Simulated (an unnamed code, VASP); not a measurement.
# Ga2SbAs (ordered alloy, x = 0.5, built in the cubic cell of 8 atoms (invented)): VASP beside the unnamed code

Aim: how closely do two programs agree when they are given the same cell, functional and k mesh? The cell is generated by rule, not measured, and may not be a known phase. The cell is taken from a series of runs on this material, whose earlier steps may have relaxed, scaled, displaced or heated it; both programs get it as it stands.

Program: the unnamed code. Level of theory: plane waves, with VASP 6.6.1 beside it; r2SCAN. Results are calculated unless marked as measured.

## 1. The starting structure

The structure is tetragonal, space group P-4m2 (No. 115). Conventional cell: a = 4.174 Å, b = 4.174 Å, c = 5.906 Å, α = 90.00°, β = 90.00°, γ = 90.00°. Nearest to Sb lie 4 Ga at 2.62 Å. Nearest to As lie 4 Ga at 2.50 Å. Nearest to Ga lie 2 As at 2.50 Å and 2 Sb at 2.62 Å. Farther neighbours are not listed.

## 2. The unnamed code: relaxation of cell and atoms, r2SCAN

The unnamed code runs on its PAW soft_1 files.

The relaxed volume is the usual yardstick between codes: in a stiff, nearly cubic crystal its relative difference is about their pressure difference at one cell divided by the bulk modulus.

Contents of input.yaml:

```yaml
crystal:
  lattice:
    - [4.1739292375, 0.0, 0.0]
    - [0.0, 4.1739292375, 0.0]
    - [0.0, 0.0, 5.9060555507]
  atoms:
    - { symbol: Sb, position: [0.0, 0.0, 0.0] }
    - { symbol: As, position: [0.5, 0.5, 0.5] }
    - { symbol: Ga, position: [0.0, 0.5, 0.7327922675] }
    - { symbol: Ga, position: [0.5, 0.0, 0.2672077325] }
kpoints:
  mp_grid: { grid: [8, 8, 6] }
hamiltonian:
  xc: r2scan
  pseudopotentials: { kind: paw, paw: { folder: soft_1 } }
scf:
  occupations: { method: fixed }
output:
  forces: true
  stress: true
  eigenvalues: true
relax:
  adjacent_minimum: "off"
  f_tol: 0.001
  max_steps: 60
  cell: { stress_tol: 0.01 }
```

On the command line:

```bash
$ dft run input.yaml --threads 4 --pin off --max-ram 9216MiB --backend cpu --events-out ev --progress --plain --runs-dir out
```

Numbers of over 12 decimals in the logs are rounded to 6 here.

Output:

```text
Engine: dft, x86_64-unknown-linux-gnu
Pseudopotentials: kind: paw
Pseudopotential: Sb, paw, valence charge 15, recommended cutoff 500 eV (meta_gga), soft_1/Sb.paw
Pseudopotential: As, paw, valence charge 15, recommended cutoff 500 eV (meta_gga), soft_1/As.paw
Pseudopotential: Ga, paw, valence charge 13, recommended cutoff 500 eV (meta_gga), soft_1/Ga.paw
Functional definition: r2SCAN
  parameter k0 = 0.174
  parameter k1 = 0.065
  parameter a1 = 4.9479
  exchange = r2scan_x(k0 = k0, k1 = k1, a1 = a1)
  correlation = r2scan_c
Crystal: 4 atoms, lattice volume = 102.893 Å³
Basis set: ecut = 500 eV, 2589 PW (Γ), exchange–correlation on 128×128×180 points (64 copies of the dense FFT grid, shifted against one another)
Bands: 34, of which v1, the nominal top of the filled ones, is band 28 counted from 1 (27 counted from 0)
Symmetry: 8 space group operations
Space group: P-4m2 (ITA 115), of the structure as read, at distance tolerance 4.7e-5 Å
k-points: 60 of 384 (time reversal used)
Non-local potential: Sb, projectors of the file, l = 0: 2, l = 1: 2, l = 2: 2, l = 3: 1
Non-local potential: As, projectors of the file, l = 0: 2, l = 1: 2, l = 2: 3, l = 3: 1
Non-local potential: Ga, projectors of the file, l = 0: 2, l = 1: 2, l = 2: 3, l = 3: 1
PAW form: soft (Blöchl's): semilocal exchange-correlation on the pseudo side does not see the compensation charge
PAW frozen core: Sb, regenerated for the run's functional (the file was generated under x = pbe(κ = 0.804, μ = 0.219515), c = pbe(β = 0.066725))
PAW frozen core: As, regenerated for the run's functional (the file was generated under x = pbe(κ = 0.804, μ = 0.219515), c = pbe(β = 0.066725))
PAW frozen core: Ga, regenerated for the run's functional (the file was generated under x = pbe(κ = 0.804, μ = 0.219515), c = pbe(β = 0.066725))
PAW one-centre angular grid: Sb, 590 points (default); XC on 160 Gauss nodes
PAW one-centre angular grid: As, 590 points (default); XC on 160 Gauss nodes
PAW one-centre angular grid: Ga, 590 points (default); XC on 160 Gauss nodes
Initial density: superposition of atomic densities (chi_scale 0.1, normalization cell, long waves kept (reshape's long-wave potential 0.01 eV rms))
Initial wavefunctions: pseudopotential atomic-orbital guess
Functional: x = r2scan, c = r2scan; τ floored in thin density (d = 2e-4 eV/Å³)
iter 1 solved again at ethr=1.86e-3 eV; its pass at ethr=3.10e-3 eV (dr2=1.04e0 eV) is discarded
SCF iter   1: F=—  HF=-18945.525841 eV  |F-HF|=—  |Δ(HF+E_count)|=         —  Δρ=4.21e-2  dr2=1.04e0  dr2_τ=9.83e-3  ethr=1.86e-3  ⟨swp⟩=1.0  Hψ=9598  notcnv=0  defer=170
preconditioner: auto → Resta (q_TF=auto, 2.465 Å⁻¹)  ε∞=3.1  [insulator: Δε(μ)=0.138 eV  Ē_g=15.198 eV  n_scr=28 (ndim 8)  ℏωp=22.0 eV  f_vac=0.004  ε∞_Penn≈3.1]
SCF iter   2: F=—  HF=-18945.559601 eV  |F-HF|=—  |Δ(HF+E_count)|=   3.38e-2  Δρ=2.32e-2  dr2=3.51e-1  dr2_τ=1.90e-3  ethr=1.85e-3  ⟨swp⟩=2.0  Hψ=2078  notcnv=0  defer=225
SCF iter   3: F=—  HF=-18945.582223 eV  |F-HF|=—  |Δ(HF+E_count)|=   2.26e-2  Δρ=4.56e-3  dr2=2.24e-2  dr2_τ=2.90e-4  ethr=6.27e-4  ⟨swp⟩=2.0  Hψ=3140  notcnv=0  defer=226
SCF iter   4: F=—  HF=-18945.562998 eV  |F-HF|=—  |Δ(HF+E_count)|=   1.92e-2  Δρ=2.06e-3  dr2=3.64e-3  dr2_τ=2.95e-5  ethr=4.00e-5  ⟨swp⟩=2.7  Hψ=3378  notcnv=0  defer=238
SCF iter   5: F=—  HF=-18945.564410 eV  |F-HF|=—  |Δ(HF+E_count)|=   1.41e-3  Δρ=4.59e-4  dr2=1.90e-4  dr2_τ=4.07e-6  ethr=6.51e-6  ⟨swp⟩=2.0  Hψ=3145  notcnv=0  defer=240
SCF iter   6: F=—  HF=-18945.564412 eV  |F-HF|=—  |Δ(HF+E_count)|=   2.01e-6  Δρ=1.34e-4  dr2=1.04e-5  dr2_τ=1.84e-7  ethr=3.39e-7  ⟨swp⟩=2.0  Hψ=3709  notcnv=0  defer=240
SCF iter   7: F=—  HF=-18945.564420 eV  |F-HF|=—  |Δ(HF+E_count)|=   8.17e-6  Δρ=4.70e-5  dr2=2.47e-6  dr2_τ=5.52e-8  ethr=1.86e-8  ⟨swp⟩=2.0  Hψ=3679  notcnv=0  defer=98
SCF iter   8: F=—  HF=-18945.564420 eV  |F-HF|=—  |Δ(HF+E_count)|=   1.67e-7  Δρ=1.42e-5  dr2=1.73e-7  dr2_τ=3.17e-9  ethr=4.40e-9  ⟨swp⟩=2.0  Hψ=3623  notcnv=0  defer=98
SCF iter   9: F=-18945.564420 eV  HF=-18945.564420 eV  |F-HF|=2.60e-9  |Δ(HF+E_count)|=   1.59e-7  Δρ=2.00e-6  dr2=4.60e-9  dr2_τ=9.64e-11  ethr=1.79e-10  ⟨swp⟩=11.4  Hψ=10373  notcnv=0
SCF 1 converged in 9 iterations: F = -18945.564420 eV  dr2 = 4.60e-9
  greatest PAW one-centre occupation: 0.999 electrons in one spin orbital (limit 2), on the As atom at site 1 (counted from 0), in its partial waves of l = 2
relax step   1: F+E_penalty+E_count = -18945.56442019 eV  Δ(F+E_penalty+E_count) = +0.000e0 eV  max|allowed force component| = 4.798e-4 eV/Å  Δτ_max = 0.0000 Å  P = -0.003 GPa  Ω = 102.893 Å³  (9 SCF iters, dr2 threshold 1.00e-7 eV, accepted)
Initial density: handed on by an earlier stage of this run
Initial wavefunctions: pseudopotential atomic-orbital guess (no wavefunctions were taken with the density)
iter 1 solved again at ethr=4.11e-7 eV; its pass at ethr=3.10e-3 eV (dr2=2.30e-4 eV) is discarded
SCF iter   1: F=—  HF=-18945.564416 eV  |F-HF|=—  |Δ(HF+E_count)|=         —  Δρ=3.33e-6  dr2=8.72e-9  dr2_τ=3.17e-10  ethr=4.11e-7  ⟨swp⟩=3.0  Hψ=12443  notcnv=0  defer=237
eigensolver tolerance schedule: the retry pair's looser diagonalisation over-reported the residual by 26379.05 of it (diagonalisation noise at an unbounded share of the residual, at the tolerance the schedule requests for it); recorded, not acted on — ethr = c·dr2/N_el stays at c = 1.0e-1
preconditioner: auto → Resta (q_TF=auto, 2.465 Å⁻¹)  ε∞=3.2  [insulator: Δε(μ)=0.260 eV  Ē_g=14.845 eV  n_scr=28 (ndim 8)  ℏωp=22.0 eV  f_vac=0.085  ε∞_Penn≈3.2]
SCF iter   2: F=—  HF=-18945.564420 eV  |F-HF|=—  |Δ(HF+E_count)|=   4.52e-6  Δρ=1.67e-6  dr2=2.16e-9  dr2_τ=2.01e-10  ethr=1.56e-11  ⟨swp⟩=4.0  Hψ=5780  notcnv=0  defer=216
SCF iter   3: F=—  HF=-18945.564420 eV  |F-HF|=—  |Δ(HF+E_count)|=  1.06e-10  Δρ=9.64e-7  dr2=9.08e-10  dr2_τ=1.39e-11  ethr=3.87e-12  ⟨swp⟩=2.0  Hψ=2931  notcnv=0  defer=216
SCF iter   4: F=—  HF=-18945.564420 eV  |F-HF|=—  |Δ(HF+E_count)|=  9.02e-10  Δρ=3.79e-7  dr2=1.99e-10  dr2_τ=4.18e-12  ethr=1.62e-12  ⟨swp⟩=2.0  Hψ=3324  notcnv=0  defer=216
SCF iter   5: F=—  HF=-18945.564420 eV  |F-HF|=—  |Δ(HF+E_count)|=  1.31e-10  Δρ=2.32e-7  dr2=3.44e-11  dr2_τ=2.06e-12  ethr=1.00e-12  ⟨swp⟩=2.6  Hψ=2783  notcnv=0  defer=216
SCF iter   6: F=—  HF=-18945.564420 eV  |F-HF|=—  |Δ(HF+E_count)|=  1.09e-11  Δρ=5.45e-8  dr2=2.02e-12  dr2_τ=7.46e-14  ethr=1.00e-12  ⟨swp⟩=1.0  Hψ=1944  notcnv=0  defer=216
SCF iter   7: F=-18945.564420 eV  HF=-18945.564420 eV  |F-HF|=3.64e-12  |Δ(HF+E_count)|=  3.64e-12  Δρ=1.32e-8  dr2=2.49e-13  dr2_τ=6.60e-15  ethr=1.00e-12  ⟨swp⟩=11.4  Hψ=11598  notcnv=0
SCF 2 converged in 7 iterations: F = -18945.564420 eV  dr2 = 2.49e-13
relax step   2: F+E_penalty+E_count = -18945.56442019 eV  Δ(F+E_penalty+E_count) = -1.364e-9 eV  max|allowed force component| = 4.790e-4 eV/Å  Δτ_max = 0.0000 Å  P = -0.003 GPa  Ω = 102.893 Å³  stress off target by 4.25e-3 GPa  SCF on the basis re-selected at this cell (its energy is not comparable with the rows above)  (7 SCF iters)
basis re-selected at this cell: Δ(F+E_penalty+E_count) = -1.364e-9 eV, ΔP = +0.000 GPa vs the last step (what re-selecting the basis moved, of the pressure what is left beyond the Pulay correction that the steps carried, after the strain that the cell walked since its last selection, with what the two solves' SCF thresholds leave and, on support functions, any second-order correction that the steps lacked; it is no m [...]
SCF converged after 7 iterations
Free energy (F): -18945.564420 eV
Harris-Foulkes:  -18945.564420 eV  (|F-HF|=3.64e-12)
Internal energy: -18945.564420 eV  (E = F + TS)
E sigma→0 (E₀):  -18945.564420 eV
Fermi energy:    7.668813 eV
--- Per-component energies (eV) ---
  E_band       = -619.134510
  E_kinetic    = 482.146588
  E_local      = -7098.798793  (includes V_loc(G=0)·N_el)
  E_nonlocal   = -184.442894
  E_hartree    = 3896.312062
  E_xc         = -270.409885
  E_vxc        = -287.045472  (∫ρ·V_xc dr)
  E_paw        = -10605.911482  (= ΣΔE_a)
  E_vpaw       = -1339.375171  (= ΣTr[D̂ρ^β])
  E_aug_tail   = 0.000130  (compensation charges beyond the density's cutoff)
  E_vtau       = 15.757017  (kinetic-family band-sum trace: ∫τ·v_τ [+ j·A + Jᵃ·Aᵃ] dr)
  E_ewald      = -5162.202679
  E_core_change = -2.257468  (= ΣΔE_core)
  E_smearing   = -0.000000  (= −TS)
  E_closure    = -0.000000  (closes the sum)
  Σ components = -18945.564420   (vs F -18945.564420, Δ=0.00e0)
--- Forces (eV/Å), atoms counted from 1 ---
  atom   1  Sb     0.00000000     0.00000000     0.00000000
  atom   2  As     0.00000000     0.00000000     0.00000000
  atom   3  Ga    -0.00000000     0.00000000    -0.00047895
  atom   4  Ga     0.00000000     0.00000000     0.00047895
  max |Σ_I F_I| component: 5.46e-17 eV/Å
--- Stress (GPa, compression-positive) ---
       -0.002102       0.000000      -0.000000
        0.000000      -0.002102       0.000000
       -0.000000       0.000000      -0.004253
  P = ⅓ Tr σ = -0.0028 GPa (-0.028 kbar)
--- Band table (eV; the first three rows and the last of 60) ---
  k-point 0: bands = [... 24 lower, 4.7934, 7.5629, 7.6688, 7.6688, 7.9285, 9.0481, 9.5468, 11.0818, ... 2 higher]
  k-point 1: bands = [... 24 lower, 4.8948, 6.3184, 7.3339, 7.3339, 8.7114, 9.3333, 9.8521, 10.8946, ... 2 higher]
  k-point 2: bands = [... 24 lower, 5.1698, 5.1698, 6.7003, 6.7003, 8.9543, 9.8011, 10.1930, 11.1305, ... 2 higher]
  k-point 59: bands = [... 24 lower, 4.0671, 4.0671, 4.2444, 4.3209, 11.9502, 11.9502, 12.1958, 12.6330, ... 2 higher]
--- Relaxed structure (1 steps of the walk, 1 accepted, 1 SCFs on fresh bases) ---
  F+E_penalty+E_count = -18945.56442019 eV   max|allowed force component| = 4.790e-4 eV/Å   (the final SCF, on the basis selected at the relaxed cell)
  cell:  # Å, volume = 102.8934 Å³
    - [4.1739292375, 0.0, 0.0]
    - [0.0, 4.1739292375, 0.0]
    - [0.0, 0.0, 5.9060555507]
  atoms:
    - { symbol: Sb, position: [0.0, 0.0, 0.0] }
    - { symbol: As, position: [0.5, 0.5, 0.5] }
    - { symbol: Ga, position: [0.0, 0.5, 0.7327922675] }
    - { symbol: Ga, position: [0.5, 0.0, 0.2672077325] }
```

Wall time 47 s (4 threads of Intel Xeon at 2.50GHz (Skylake/Cascade Lake), shared host); peak memory 0.73 GiB.

The column dr2 measures how far the density is from self-consistency, as an energy; F and HF (Harris–Foulkes) agree once it is small.

[end of part 1 of 2]

[Lines on the potential files, build, host, timing and source positions are cut from VASP's logs without a mark.]

[Logs are printed without paths, hosts, clocks, repeated set-up lines and the standing remarks that a program may print on its own settings, such as how far it seeks lower states.]

[Hosts, paths, dates, database ids (printed as entryN), source tags and the programs' standing remarks are cut or masked in the printed files.]

[VASP runs that did not converge can be left out without a line of their own.]
